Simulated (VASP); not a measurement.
```
CELL_PARAMETERS angstrom
      0.00000     2.27460     2.27460
      2.27460     0.00000     2.27460
      2.27460     2.27460     0.00000
ATOMIC_POSITIONS crystal
  Ta 0.00000 0.00000 0.00000
  C  0.50000 0.50000 0.50000
```

The base run (VASP): PBE GGA, plane waves, VASP's PBE PAW potentials (set 64). Numerical set-up: 520 eV cut-off, 12×12×12 Γ-centred mesh, first-order Methfessel-Paxton smearing of 0.10 eV, potentials Ta_pv C.

The base run took about 10 core-seconds. Times come from single runs on busy shared machines, so they are rough: good to a factor of about 2.

Pressures at a finite cut-off, here 520 eV, hold a Pulay part, which wasn't tested here.

```
setting                                                                         cost over the base run  electronic steps  pressure (GPa)
------------------------------------------------------------------------------  ----------------------  ----------------  --------------
GGA = PS                                                                          within a factor of 2                13          -20.92
IVDW = 12                                                                         within a factor of 2                13          -19.87
base run                                                                                     reference                13          -13.74
IVDW = 13                                                                         within a factor of 2                13          -17.55
GGA = AM                                                                          within a factor of 2                12          -22.47
AGGAC = 0.0, GGA = BO, LUSE_VDW = .TRUE., PARAM1 = 0.1833333333, PARAM2 = 0.22    within a factor of 2                13          -12.79
GGA removed, LMIXTAU = .TRUE., METAGGA = SCAN                                                        …                 …               …
```

Q: Complete the blanks.

A: 
- GGA removed, LMIXTAU = .TRUE., METAGGA = SCAN, cost over the base run: about 6 times
- GGA removed, LMIXTAU = .TRUE., METAGGA = SCAN, electronic steps: 20
- GGA removed, LMIXTAU = .TRUE., METAGGA = SCAN, pressure (GPa): -20.53

Left out are runs that failed, have no time on record or changed the cell.

The compound is TaC in the rock salt structure. The cell was not relaxed at this level.
